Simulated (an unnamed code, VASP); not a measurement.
# W (W strained to the junction's net): VASP beside the unnamed code

Wanted: the spread between two codes on one cell, functional and k mesh. The structure shown is the end of the unnamed-code relaxation below.

Calculated with the unnamed code; plane waves, with VASP 6.6.1 beside it; PBE.

## 1. The starting structure

It takes space group I4/mmm (No. 139, tetragonal). The conventional cell has a = 3.222 Å, b = 3.222 Å, c = 3.157 Å, α = 90.00°, β = 90.00°, γ = 90.00°. Nearest to W lie 8 W at 2.77 Å.

As a file:

```cif
data_structure
_symmetry_space_group_name_H-M 'P 1'
_symmetry_Int_Tables_number 1
_cell_length_a 3.2220
_cell_length_b 3.2220
_cell_length_c 3.1570
_cell_angle_alpha 90.000
_cell_angle_beta 90.000
_cell_angle_gamma 90.000
_cell_volume 32.77
loop_
_atom_site_label
_atom_site_type_symbol
_atom_site_fract_x
_atom_site_fract_y
_atom_site_fract_z
_atom_site_occupancy
W1 W 0.00000 0.00000 0.00000 1
W2 W 0.50000 0.50000 0.50000 1
```

## 2. The unnamed code: relaxation, PBE

The unnamed code runs on its default PAW (the set named soft_2) files.

This run makes the geometry at which the two programs are then compared.

input.yaml reads:

```yaml
crystal:
  lattice:
    - [3.222, 0.0, 0.0]
    - [0.0, 3.222, 0.0]
    - [0.0, 0.0, 3.1336]
  atoms:
    - { symbol: W, position: [0.0, 0.0, 0.0] }
    - { symbol: W, position: [0.5, 0.5, 0.5] }
kpoints:
  mp_grid: { grid: [10, 10, 10] }
scf:
  occupations: { method: fermi_dirac, width: 0.1 }
  max_iter: 150
hamiltonian:
  xc: pbe
relax:
  f_tol: 0.01
  max_steps: 40
  cell: { fix: [a, b, angles] }
```

Started as:

```sh
$ dft run input.yaml --threads 8 --pin off --max-ram 24576MiB --backend cpu --events-out ev --progress --plain --runs-dir out
```

Numbers of over 12 decimals in the logs are rounded to 6 here.

What it wrote:

```text
Engine: dft, aarch64-unknown-linux-gnu
Pseudopotentials: kind: paw
Pseudopotential: W, paw, valence charge 14, recommended cutoff 420 eV (normal), W.paw
Functional definition: PBE
  parameter kappa = 0.804
  parameter beta = 0.066725
  exchange = pbe_x(kappa = kappa, mu = beta*pi^2/3)
  correlation = pbe_c(beta = beta)
Crystal: 2 atoms, lattice volume = 32.531 Å³
Basis set: ecut = 420 eV, 619 PW (Γ), exchange–correlation on 48×48×48 points (8 copies of the dense FFT grid, shifted against one another)
Bands: 18, of which v1, the nominal top of the filled ones, is band 14 counted from 1 (13 counted from 0)
Symmetry: 32 space group operations
Space group: I4/mmm (ITA 139), of the structure as read, at distance tolerance 3.2e-5 Å
k-points: 126 of 1000
Non-local potential: W, projectors of the file, l = 0: 3, l = 1: 2, l = 2: 2, l = 3: 1
PAW form: soft (Blöchl's): semilocal exchange-correlation on the pseudo side does not see the compensation charge
PAW one-centre angular grid: W, 590 points (default); XC on 64 Gauss nodes
Initial density: superposition of atomic densities (neutral atoms: chi_scale 0, normalization atom), corrected by the library's trained network
Initial wavefunctions: pseudopotential atomic-orbital guess
Functional: x = pbe(κ = 0.804, μ = 0.219515), c = pbe(β = 0.066725)
SCF iter   1: F=—  HF=-20769.644129 eV  |F-HF|=—  |Δ(HF+E_count)|=         —  Δρ=1.99e-3  dr2=4.86e-4  ethr=1.77e-3  ⟨swp⟩=4.9  Hψ=9324  notcnv=0
preconditioner: auto → none  [metal: Δε(μ)=0.085 eV  Ē_g=5.478 eV  σ=0.100 eV  W_gap=0.21  n_scr=6 (ndim 8)  ℏωp=22.6 eV  f_vac=0.000  D(μ)=0.88/eV (n_scr^D=6)  sad-step TF]
SCF iter   2: F=—  HF=-20769.644961 eV  |F-HF|=—  |Δ(HF+E_count)|=   8.32e-4  Δρ=1.21e-3  dr2=1.94e-4  ethr=1.74e-6  ⟨swp⟩=2.3  Hψ=4893  notcnv=0
SCF iter   3: F=—  HF=-20769.645015 eV  |F-HF|=—  |Δ(HF+E_count)|=   5.43e-5  Δρ=2.67e-4  dr2=1.35e-5  ethr=6.95e-7  ⟨swp⟩=2.0  Hψ=3775  notcnv=0
SCF iter   4: F=—  HF=-20769.645006 eV  |F-HF|=—  |Δ(HF+E_count)|=   9.55e-6  Δρ=1.11e-4  dr2=1.72e-6  ethr=4.82e-8  ⟨swp⟩=3.0  Hψ=4109  notcnv=0
iter 5 did not close the SCF: its close was put off for the readings that it lacked (scf_convergence_deferred on its scf_iter line)
SCF iter   5: F=-20769.645005 eV  HF=-20769.645005 eV  |F-HF|=9.54e-9  |Δ(HF+E_count)|=   4.24e-7  Δρ=9.83e-6  dr2=1.36e-8  ethr=6.16e-9  ⟨swp⟩=2.1  Hψ=3832  notcnv=0
SCF iter   6: F=-20769.645005 eV  HF=-20769.645005 eV  |F-HF|=2.12e-9  |Δ(HF+E_count)|=   4.26e-9  Δρ=4.47e-6  dr2=2.79e-9  ethr=4.86e-11  ⟨swp⟩=1.9  Hψ=7391  notcnv=0
SCF 1 converged in 6 iterations: F = -20769.645005 eV  dr2 = 2.79e-9
  greatest PAW one-centre occupation: 1.000 electrons in one spin orbital (limit 2), on the W atom at site 1 (counted from 0), in its partial waves of l = 0
relax step   1: F+E_penalty+E_count = -20769.64500539 eV  Δ(F+E_penalty+E_count) = +0.000e0 eV  max|allowed force component| = 1.065e-28 eV/Å  Δτ_max = 0.0000 Å  P = -2.222 GPa  Ω = 32.531 Å³  fix = [a, b, alpha, beta, gamma]  reactions: a -5.307, b -5.307 GPa  (6 SCF iters, dr2 threshold 1.00e-7 eV, accepted)
[...]
relax step   2: F+E_penalty+E_count = -20769.61718238 eV  Δ(F+E_penalty+E_count) = +2.782e-2 eV  max|allowed force component| = 1.484e-29 eV/Å  Δτ_max = 0.0000 Å  P = -11.045 GPa  Ω = 33.575 Å³  energy of the carried Pulay correction = -4.632e-4 eV  fix = [a, b, alpha, beta, gamma]  (6 SCF iters, dr2 threshold 2.00e-7 eV, rejected (line search))
[...]
relax step   3: F+E_penalty+E_count = -20769.64784566 eV  Δ(F+E_penalty+E_count) = -2.840e-3 eV  max|allowed force component| = 1.198e-29 eV/Å  Δτ_max = 0.0000 Å  P = -4.609 GPa  Ω = 32.792 Å³  energy of the carried Pulay correction = -1.175e-4 eV  fix = [a, b, alpha, beta, gamma]  reactions: a -6.766, b -6.766 GPa  (6 SCF iters, accepted)
[...]
relax step   4: F+E_penalty+E_count = -20769.64787114 eV  Δ(F+E_penalty+E_count) = -2.548e-5 eV  max|allowed force component| = 2.317e-30 eV/Å  Δτ_max = 0.0000 Å  P = -4.446 GPa  Ω = 32.774 Å³  energy of the carried Pulay correction = -1.093e-4 eV  fix = [a, b, alpha, beta, gamma]  reactions: a -6.667, b -6.667 GPa  (6 SCF iters, dr2 threshold 2.00e-7 eV, accepted)
[...]
relax step   5: F+E_penalty+E_count = -20769.64798185 eV  Δ(F+E_penalty+E_count) = -1.107e-4 eV  max|allowed force component| = 3.944e-30 eV/Å  Δτ_max = 0.0000 Å  P = -4.447 GPa  Ω = 32.774 Å³  fix = [a, b, alpha, beta, gamma]  reactions: a -6.668, b -6.668 GPa  stress off target by 5.64e-3 GPa on what of the cell is left free  SCF on the basis re-selected at this cell (its energy is not comparable with the rows above)  (8 SCF iters)
basis re-selected at this cell: Δ(F+E_penalty+E_count) = -1.107e-4 eV, ΔP = -0.001 GPa vs the last step (what re-selecting the basis moved, of the pressure what is left beyond the Pulay correction that the steps carried, after the strain that the cell walked since its last selection, with what the two solves' SCF thresholds leave and, on support functions, any second-order correction that the steps lacked; it is no m [...]
SCF converged after 8 iterations
Free energy (F): -20769.647982 eV
Harris-Foulkes:  -20769.647982 eV  (|F-HF|=0.00e0)
Internal energy: -20769.619095 eV  (E = F + TS)
E sigma→0 (E₀):  -20769.633538 eV
Entropy (-TS):   -0.028887 eV (-14.444 meV/atom)
Fermi energy:    21.770995 eV
--- Per-component energies (eV) ---
  E_band       = -185.572777
  E_kinetic    = 897.444345
  E_local      = -1243.126288  (includes V_loc(G=0)·N_el)
  E_nonlocal   = 0.378260
  E_hartree    = 442.937158
  E_xc         = -533.121572
  E_vxc        = -476.570210  (∫ρ·V_xc dr)
  E_paw        = -17124.635403  (= ΣΔE_a)
  E_vpaw       = -249.573070  (= ΣTr[D̂ρ^β])
  E_aug_tail   = -0.000130  (compensation charges beyond the density's cutoff)
  E_ewald      = -3209.495465
  E_smearing   = -0.028887  (= −TS)
  E_closure    = 0.000000  (closes the sum)
  Σ components = -20769.647982   (vs F -20769.647982, Δ=0.00e0)
--- Forces (eV/Å), atoms counted from 1 ---
  atom   1  W     -0.00000000     0.00000000     0.00000000
  atom   2  W      0.00000000    -0.00000000    -0.00000000
  max |Σ_I F_I| component: 4.73e-30 eV/Å
--- Stress (GPa, compression-positive) ---
       -6.667765       0.000000       0.000000
        0.000000      -6.667765       0.000000
        0.000000       0.000000      -0.005642
  P = ⅓ Tr σ = -4.4471 GPa (-44.471 kbar)
--- Relaxed structure (4 steps of the walk, 3 accepted, 1 SCFs on fresh bases) ---
  F+E_penalty+E_count = -20769.64798185 eV   max|allowed force component| = 3.944e-30 eV/Å   (the final SCF, on the basis selected at the relaxed cell)
  cell:  # Å, volume = 32.7742 Å³
    - [3.222, 0, 0.0]
    - [0, 3.222, 0.0]
    - [0.0, 0.0, 3.157047]
  atoms:
    - { symbol: W, position: [0.0, 0.0, 0.0] }
    - { symbol: W, position: [0.5, 0.5, 0.5] }
```

The job ended after 2.9 s (8 threads of Arm Neoverse V1, shared host; peak memory 0.4 GiB).

## 3. VASP: single point, PBE

The same cell, functional, mesh and smearing now go to VASP, with its own data sets.

Lines of VASP's logs that name or quote its potential files are left out.

INCAR reads:

```
SYSTEM = W
PREC = Accurate
ENCUT = 600
EDIFF = 1E-06
NELM = 120
ISMEAR = -1
SIGMA = 0.1
LREAL = .FALSE.
ALGO = Normal
GGA = PE
NBANDS = 12
LASPH = .TRUE.
LORBIT = 11
LWAVE = .FALSE.
LCHARG = .FALSE.
ISIF = 2
GGA_COMPAT = .FALSE.
```

POSCAR reads:

```
W
1.0
    3.2220000000      0.0000000000      0.0000000000
    0.0000000000      3.2220000000      0.0000000000
    0.0000000000      0.0000000000      3.1570470718
W
2
Direct
    0.0000000000      0.0000000000      0.0000000000
    0.5000000000      0.5000000000      0.5000000000
```

KPOINTS reads:

```
Automatic mesh
0
Gamma
10 10 10
0 0 0
```

Potentials, in the order of the species: W (PBE family, release 64).

Started as:

```sh
$ mpirun -np 1 vasp_std
```

What it wrote:

```text
[banner, memory and clock lines left out]
running    1 mpi-ranks, on    1 nodes
 distrk:  each k-point on    1 cores,    1 groups
 distr:  one band on    1 cores,    1 groups

 POSCAR found type information on POSCAR W
 POSCAR found :  1 types and       2 ions
 LDA part: xc-table for (Slater+PW92), standard interpolation
 POSCAR, INCAR and KPOINTS ok, starting setup
 FFT: planning ... GRIDC
 FFT: planning ... GRID_SOFT
 FFT: planning ... GRID
 WAVECAR not read
 entering main loop
       N       E                     dE             d eps       ncg     rms          rms(c)
DAV:   1     0.388397454357E+02    0.38840E+02   -0.58578E+03  3024   0.985E+02
DAV:   2    -0.241305328739E+02   -0.62970E+02   -0.58102E+02  3596   0.238E+02
DAV:   3    -0.273921544273E+02   -0.32616E+01   -0.31280E+01  3792   0.441E+01
DAV:   4    -0.274397516675E+02   -0.47597E-01   -0.47468E-01  3344   0.531E+00
DAV:   5    -0.274400623873E+02   -0.31072E-03   -0.31067E-03  3716   0.405E-01    0.272E+01
DAV:   6    -0.264246456625E+02    0.10154E+01   -0.76857E-01  3308   0.617E+00    0.132E+01
DAV:   7    -0.260348808715E+02    0.38976E+00   -0.86644E-01  3552   0.651E+00    0.601E-01
DAV:   8    -0.260317779244E+02    0.31029E-02   -0.62430E-03  3168   0.561E-01    0.182E-01
DAV:   9    -0.260314857508E+02    0.29217E-03   -0.47879E-04  3692   0.142E-01    0.225E-02
DAV:  10    -0.260314908305E+02   -0.50797E-05   -0.91112E-06  3440   0.318E-02    0.190E-02
DAV:  11    -0.260314880705E+02    0.27600E-05   -0.16117E-06  1968   0.833E-03    0.697E-04
DAV:  12    -0.260314881956E+02   -0.12516E-06   -0.12006E-07  1628   0.328E-03
   1 F= -.26031488E+02 E0= -.26017122E+02  d E =-.287321E-01
```

From OUTCAR (step 3):

```text
ion  position               nearest neighbor table
   1  0.000  0.000  0.000-   2 2.77   2 2.77   2 2.77   2 2.77   2 2.77   2 2.77   2 2.77   2 2.77

  LATTYP: Found a simple tetragonal cell.
 ALAT       =     3.2220000000
 C/A-ratio  =     0.9798408044

 Subroutine GETGRP returns: Found 16 space group operations
 (whereof 16 operations were pure point group operations)

The static configuration has the point symmetry D_4h.

 Found    126 irreducible k-points:

   k-points           NKPTS =    126   k-points in BZ     NKDIM =    126   number of bands    NBANDS=     12

   dimension x,y,z NGX =    28 NGY =   28 NGZ =   28
   dimension x,y,z NGXF=    56 NGYF=   56 NGZF=   56

   ENCUT  =  600.0 eV  44.10 Ry    6.64 a.u.   6.44  6.44  6.31*2*pi/ulx,y,z

   NELECT =      12.0000    total number of electrons

 k-points in reciprocal lattice and weights: Automatic mesh
   0.00000000  0.00000000  0.00000000       0.001
   0.10000000  0.00000000  0.00000000       0.004
   0.20000000  0.00000000  0.00000000       0.004
   0.30000000  0.00000000  0.00000000       0.004
   0.40000000  0.00000000  0.00000000       0.004
   0.50000000  0.00000000  0.00000000       0.002
   0.10000000  0.10000000  0.00000000       0.004
   0.20000000  0.10000000  0.00000000       0.008
   0.30000000  0.10000000  0.00000000       0.008
[...]
0.50000000  0.40000000  0.50000000       0.004
   0.50000000  0.50000000  0.50000000       0.001

 average (electrostatic) potential at core
       1 -38.3758       2 -38.3758

 E-fermi :   7.4370

 k-point     1 :       0.0000    0.0000    0.0000
  band No.  band energies     occupation
    ...
      2       1.8687      2.00000
      3       1.9227      2.00000
      4       6.0840      2.00000
      5       6.3460      1.99996
      6       6.3460      1.99996
      7       9.4179      0.00000
      8       9.7654      0.00000
      9      12.2964      0.00000
     10      12.2964      0.00000
     11      12.3781      0.00000
    ...

 k-point     2 :       0.1000    0.0000    0.0000
  band No.  band energies     occupation
    ...
      2       2.0189      2.00000
      3       2.0657      2.00000
      4       6.0719      2.00000
      5       6.3306      1.99997
      6       6.4522      1.99989
      7       9.1360      0.00000
      8       9.8196      0.00000
      9      11.4381      0.00000
     10      11.4751      0.00000
     11      12.0808      0.00000
    ...

 k-point     3 :       0.2000    0.0000    0.0000
  band No.  band energies     occupation
    ...
      2       2.3895      2.00000
      3       2.4978      2.00000
      4       6.0681      2.00000
      5       6.3179      1.99997
      6       6.7675      1.99753
      7       8.2849      0.00042
      8       9.9799      0.00000
      9      10.0875      0.00000
     10      10.0969      0.00000
     11      11.4908      0.00000
    ...

  Total       -2.0510514     -2.0510514     -0.6824012      0.0000000      0.0000000     -0.0000000
  in kB     -100.2663000   -100.2663000    -33.3594009      0.0000000      0.0000000     -0.0000000
  external PRESSURE =     -77.9640003 kB  Pullay stress =       0.0000000 kB

  energy-cutoff  :      600.00
  volume of cell :       32.77
      direct lattice vectors                 reciprocal lattice vectors
     3.222000000  0.000000000  0.000000000     0.310366232  0.000000000  0.000000000
     0.000000000  3.222000000  0.000000000     0.000000000  0.310366232  0.000000000
     0.000000000  0.000000000  3.157047072     0.000000000  0.000000000  0.316751691

 POSITION                                       TOTAL-FORCE (eV/Angst)
 -----------------------------------------------------------------------------------
      0.00000      0.00000      0.00000         0.000000     -0.000000      0.000000
      1.61100      1.61100      1.57852        -0.000000      0.000000     -0.000000
 -----------------------------------------------------------------------------------
    total drift:                                0.000000      0.000000      0.000000

  FREE ENERGIE OF THE ION-ELECTRON SYSTEM (eV)
  ---------------------------------------------------
  free  energy   TOTEN  =       -26.0314881956 eV

  energy  without entropy=      -26.0027560696  energy(sigma->0) =      -26.01712213

 total charge
# of ion       s       p       d       tot
------------------------------------------
    1        0.660   0.693   4.079   5.433
    2        0.660   0.693   4.079   5.433
--------------------------------------------------
tot          1.320   1.386   8.158  10.865

[... 3 further parts left out ...]
```

The data set W keeps the semicore shell frozen, which is cheaper and a little less accurate.

## 4. Differences

Known differences besides the potentials themselves: the data sets hold 28 valence electrons in the unnamed code (on its default PAW (the set named soft_2) files) and 12 in VASP; the cutoff is 420 eV in the unnamed code and 600 eV in VASP; the unnamed code's pressure holds a Pulay correction, VASP's none. Total energies have different zeros and are not compared.

Both answers:

```csv
quantity,unnamed code,VASP,difference
pressure (GPa),-4.45,-7.80,+3.35
```

## 5. Other set-ups

Further runs change the set-up of one program: the unnamed code's method, potentials or start, or VASP's data sets, cutoff or form of LDA. The table gives that difference for each run.

```csv
run,pressure (GPa)
as above,3.3
VASP with the data sets W_sv and a cutoff of 500 eV,-0.43
```

## 6. Summary of results

| Quantity | Value |
| --- | --- |
| difference in pressure (single point, PBE) | 3.3 GPa |

What this shows: The difference in pressure is 3.3 GPa (single point, PBE), beyond the 1 GPa picked in this series as the mark of a large difference. The data sets hold unlike numbers of valence electrons (28 in the unnamed code and 12 in VASP), so part of the differences may come from the potentials. Single point, PBE, VASP with the data sets W_sv and a cutoff of 500 eV: the difference in pressure goes from 3.3 to -0.43 GPa. How closely two codes agree says nothing of how well the functional describes the real material.

[Lines on the potential files, build, host, timing and source positions are cut from VASP's logs without a mark.]

[Logs are printed without paths, hosts, clocks, repeated set-up lines and the standing remarks that a program may print on its own settings, such as how far it seeks lower states.]

[Hosts, paths, dates, database ids (printed as entryN), source tags and the programs' standing remarks are cut or masked in the printed files.]

[VASP runs that did not converge can be left out without a line of their own.]
